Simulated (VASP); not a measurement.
Method: PBE GGA, VASP's PBE PAW potentials (set 64) (plane waves; VASP).

The input files of a VASP run:

**POSCAR**
```
HfN
1
    0.0000000000     2.6568000000     2.6568000000
    2.6568000000     0.0000000000     2.6568000000
    2.6568000000     2.6568000000     0.0000000000
Hf N
1 1
Direct
  0.0000000000   0.0000000000   0.0000000000
  0.5000000000   0.5000000000   0.5000000000
```

### KPOINTS
```
Automatic
0
G
11 11 11
0 0 0
```

### INCAR
```
SYSTEM=HfN
PREC=Accurate; ENCUT=520; LREAL=.FALSE.
LASPH=.TRUE.
EDIFF=1E-6; NELM=100; ALGO=Normal
LMAXMIX=6
ISMEAR=1; SIGMA=0.1
GGA=PE
IBRION=2; NSW=60; ISIF=3
EDIFFG=-0.01
LWAVE=.FALSE.; LCHARG=.FALSE.
```

POTCAR, in this order: Hf_pv N (PBE.64 set). Program: vasp_std.

The resulting files:

### OSZICAR
```
       N       E                     dE             d eps       ncg     rms          rms(c)
DAV:   1     0.377771838965E+02    0.37777E+02   -0.78498E+03  1232   0.119E+03
DAV:   2    -0.193618505408E+02   -0.57139E+02   -0.53855E+02  1661   0.227E+02
DAV:   3    -0.225012331071E+02   -0.31394E+01   -0.30950E+01  1570   0.452E+01
DAV:   4    -0.225539066139E+02   -0.52674E-01   -0.52504E-01  1753   0.597E+00
DAV:   5    -0.225548730432E+02   -0.96643E-03   -0.96518E-03  1691   0.521E-01    0.207E+01
DAV:   6    -0.193939545735E+02    0.31609E+01   -0.30078E+01  1637   0.291E+01    0.228E+01
DAV:   7    -0.188030999421E+02    0.59085E+00   -0.26986E+00  1597   0.103E+01    0.163E+01
DAV:   8    -0.187695171525E+02    0.33583E-01   -0.10238E+00  1370   0.839E+00    0.688E+00
DAV:   9    -0.187112646707E+02    0.58252E-01   -0.24913E-01  1376   0.384E+00    0.140E+00
DAV:  10    -0.187114219820E+02   -0.15731E-03   -0.44388E-03  1657   0.659E-01    0.197E-01
DAV:  11    -0.187114005530E+02    0.21429E-04   -0.39996E-04  1671   0.128E-01    0.320E-02
DAV:  12    -0.187114073757E+02   -0.68228E-05   -0.10577E-04  1752   0.706E-02    0.292E-02
DAV:  13    -0.187114028493E+02    0.45264E-05   -0.23599E-05  1689   0.303E-02    0.847E-03
DAV:  14    -0.187114029938E+02   -0.14446E-06   -0.63627E-07   910   0.818E-03
   1 F= -.18711403E+02 E0= -.18711062E+02  d E =-.187114E+02
       N       E                     dE             d eps       ncg     rms          rms(c)
DAV:   1    -0.590991450403E+02   -0.40388E+02   -0.12207E+03  1232   0.436E+02    0.123E+02
DAV:   2    -0.279307950143E+02    0.31168E+02   -0.37339E+01  1373   0.762E+01    0.527E+01
DAV:   3    -0.183483779421E+02    0.95824E+01   -0.16005E+01  1343   0.478E+01    0.222E+01
DAV:   4    -0.179475867429E+02    0.40079E+00   -0.10495E+00  1496   0.124E+01    0.150E+01
DAV:   5    -0.179535397326E+02   -0.59530E-02   -0.17473E-01  1491   0.471E+00    0.164E+00
DAV:   6    -0.179385781868E+02    0.14962E-01   -0.57679E-02  1436   0.259E+00    0.620E-01
DAV:   7    -0.179388097621E+02   -0.23158E-03   -0.28552E-03  1442   0.685E-01    0.308E-01
DAV:   8    -0.179388118793E+02   -0.21173E-05   -0.42261E-04  1422   0.198E-01    0.107E-01
DAV:   9    -0.179387898659E+02    0.22013E-04   -0.93593E-05  1422   0.100E-01    0.109E-02
DAV:  10    -0.179387901575E+02   -0.29157E-06   -0.34688E-06  1344   0.238E-02
   2 F= -.17938790E+02 E0= -.17938386E+02  d E =0.772613E+00
       N       E                     dE             d eps       ncg     rms          rms(c)
DAV:   1    -0.293970543461E+02   -0.11458E+02   -0.22314E+02  1232   0.161E+02    0.666E+01
DAV:   2    -0.236680913754E+02    0.57290E+01   -0.10707E+01  1238   0.338E+01    0.370E+01
DAV:   3    -0.217573353897E+02    0.19108E+01   -0.52520E+00  1313   0.213E+01    0.170E+01
DAV:   4    -0.217652600176E+02   -0.79246E-02   -0.28476E-01  1580   0.606E+00    0.792E+00
DAV:   5    -0.217380138069E+02    0.27246E-01   -0.12036E-01  1364   0.321E+00    0.817E-01
DAV:   6    -0.217376798356E+02    0.33397E-03   -0.50712E-03  1418   0.944E-01    0.259E-01
DAV:   7    -0.217376672834E+02    0.12552E-04   -0.23573E-04  1532   0.159E-01    0.205E-01
DAV:   8    -0.217376585777E+02    0.87058E-05   -0.36912E-05  1518   0.459E-02    0.102E-02
DAV:   9    -0.217376588891E+02   -0.31149E-06   -0.27794E-06  1269   0.175E-02
   3 F= -.21737659E+02 E0= -.21737680E+02  d E =-.302626E+01
       N       E                     dE             d eps       ncg     rms          rms(c)
DAV:   1    -0.217880097957E+02   -0.50351E-01   -0.74969E-01  1232   0.882E+00    0.269E+00
DAV:   2    -0.217670562880E+02    0.20954E-01   -0.35205E-02  1274   0.186E+00    0.121E+00
DAV:   3    -0.217610145976E+02    0.60417E-02   -0.12779E-02  1331   0.111E+00    0.765E-01
DAV:   4    -0.217608001138E+02    0.21448E-03   -0.80696E-04  1562   0.302E-01    0.470E-01
DAV:   5    -0.217607929347E+02    0.71790E-05   -0.76998E-05  1469   0.730E-02    0.525E-02
DAV:   6    -0.217607931281E+02   -0.19338E-06   -0.98640E-06  1601   0.318E-02
   4 F= -.21760793E+02 E0= -.21760807E+02  d E =-.304939E+01
       N       E                     dE             d eps       ncg     rms          rms(c)
DAV:   1    -0.217779712157E+02   -0.17178E-01   -0.35169E-01  1232   0.607E+00    0.192E+00
DAV:   2    -0.217682123452E+02    0.97589E-02   -0.16253E-02  1280   0.128E+00    0.870E-01
DAV:   3    -0.217653651675E+02    0.28472E-02   -0.60999E-03  1325   0.772E-01    0.535E-01
DAV:   4    -0.217652771796E+02    0.87988E-04   -0.36147E-04  1556   0.203E-01    0.328E-01
DAV:   5    -0.217652763099E+02    0.86965E-06   -0.36053E-05  1449   0.508E-02    0.371E-02
DAV:   6    -0.217652767491E+02   -0.43920E-06   -0.45650E-06  1487   0.224E-02
   5 F= -.21765277E+02 E0= -.21765285E+02  d E =-.305387E+01
       N       E                     dE             d eps       ncg     rms          rms(c)
DAV:   1    -0.217653626629E+02   -0.86353E-04   -0.25681E-03  1232   0.519E-01    0.163E-01
DAV:   2    -0.217652914057E+02    0.71257E-04   -0.11631E-04  1274   0.109E-01    0.748E-02
DAV:   3    -0.217652698274E+02    0.21578E-04   -0.45458E-05  1328   0.663E-02    0.457E-02
DAV:   4    -0.217652688048E+02    0.10226E-05   -0.24870E-06  1450   0.170E-02    0.282E-02
DAV:   5    -0.217652681430E+02    0.66179E-06   -0.22839E-07   649   0.433E-03
   6 F= -.21765268E+02 E0= -.21765276E+02  d E =0.860610E-05
       N       E                     dE             d eps       ncg     rms          rms(c)
DAV:   1    -0.217653145932E+02   -0.45788E-04   -0.94393E-04  1232   0.315E-01    0.100E-01
DAV:   2    -0.217652886636E+02    0.25930E-04   -0.43783E-05  1277   0.665E-02    0.458E-02
DAV:   3    -0.217652812357E+02    0.74279E-05   -0.16382E-05  1328   0.399E-02    0.281E-02
DAV:   4    -0.217652812144E+02    0.21247E-07   -0.85506E-07   827   0.106E-02
   7 F= -.21765281E+02 E0= -.21765289E+02  d E =-.446533E-05
```

**OUTCAR**
```
------------------------ aborting loop because EDIFF is reached ----------------------------------------
  FORCE on cell =-STRESS in cart. coord.  units (eV):
  Direction    XX          YY          ZZ          XY          YZ          ZX
  --------------------------------------------------------------------------------------
  Total        0.0004452      0.0004452      0.0004452      0.0000000      0.0000000     -0.0000000
  in kB        0.0306021      0.0306021      0.0306021      0.0000000      0.0000000     -0.0000000
  external PRESSURE =       0.0306021 kB  Pullay stress =       0.0000000 kB
  volume of cell :       23.31
      direct lattice vectors                 reciprocal lattice vectors
     0.000000000  2.267171682  2.267171682    -0.220539099  0.220539099  0.220539099
     2.267171682  0.000000000  2.267171682     0.220539099 -0.220539099  0.220539099
     2.267171682  2.267171682  0.000000000     0.220539099  0.220539099 -0.220539099
 POSITION                                       TOTAL-FORCE (eV/Angst)
 -----------------------------------------------------------------------------------
      0.00000      0.00000      0.00000         0.000000      0.000000      0.000000
      2.26717      2.26717      2.26717        -0.000000     -0.000000     -0.000000
 -----------------------------------------------------------------------------------
    total drift:                                0.000000      0.000000      0.000000
  FREE ENERGIE OF THE ION-ELECTRON SYSTEM (eV)
  ---------------------------------------------------
  free  energy   TOTEN  =       -21.7652812144 eV

  energy  without entropy=      -21.7653052239  energy(sigma->0) =      -21.76528922

 reached required accuracy - stopping structural energy minimisation
```
(Selected blocks of OUTCAR.)

**CONTCAR**
```
HfN
   1.00000000000000
     0.0000000000000000    2.2671716821718482    2.2671716821718482
     2.2671716821718482    0.0000000000000000    2.2671716821718482
     2.2671716821718482    2.2671716821718482    0.0000000000000000
  Hf              N
     1     1
Direct
     0.0000000000000000    0.0000000000000000    0.0000000000000000
     0.5000000000000000    0.5000000000000000    0.5000000000000000
```

**OUTCAR**
```
 val. band max:        8.2279281114   @ k =   0.4545   0.1818   0.0000

 cond. band min:       8.2746690004   @ k =  -0.0909   0.0909   0.0000


 Fermi energy:         8.2322432179

 k-point     1 :       0.0000    0.0000    0.0000
  band No.  band energies     occupation
      1     -22.9095      2.00000
      2     -22.9095      2.00000
      3     -22.9095      2.00000
      4      -9.1551      2.00000
      5       5.2772      2.00000
      6       5.2772      2.00000
      7       5.2772      2.00000
      8       7.9472      2.00042
      9       7.9472      2.00042
     10       7.9472      2.00042
     11       9.9846     -0.00000

 k-point     2 :       0.0909    0.0000    0.0000
  band No.  band energies     occupation
      1     -22.9894      2.00000
      2     -22.9162      2.00000
      3     -22.9162      2.00000
      4      -8.9705      2.00000
      5       4.4949      2.00000
      6       4.8238      2.00000
      7       4.8238      2.00000
      8       8.1392      2.03267
      9       8.2165      1.26291
     10       8.2165      1.26291
     11      10.8382      0.00000

 k-point     3 :       0.1818    0.0000    0.0000
  band No.  band energies     occupation
      1     -23.1969      2.00000
      2     -22.9342      2.00000
      3     -22.9342      2.00000
      4      -8.4643      2.00000
      5       3.0092      2.00000
      6       3.9433      2.00000
      7       3.9433      2.00000
      8       8.4540     -0.00745
      9       8.8960     -0.00000
     10       8.8960     -0.00000
     11      12.2635      0.00000

 k-point     4 :       0.2727    0.0000    0.0000
  band No.  band energies     occupation
      1     -23.4552      2.00000
      2     -22.9575      2.00000
      3     -22.9575      2.00000
      4      -7.7625      2.00000
      5       1.5183      2.00000
      6       3.1150      2.00000
      7       3.1150      2.00000
      8       9.0153     -0.00000
      9       9.8763     -0.00000
...
```

Energy and stress use the plane-wave basis of the starting cell. Unless said otherwise, spin-orbit coupling is left out, though it shifts the bands of the heavy elements here.

The structure was generated: HfN was put into the rock salt type (Fm-3m), which need not be its known phase. This run relaxes it. Symmetry was kept, so distortions that lower it aren't found. The electron count is odd and the run is not spin-polarised, which forces a metal. VASP warned that the highest band is occupied, so more bands are needed.
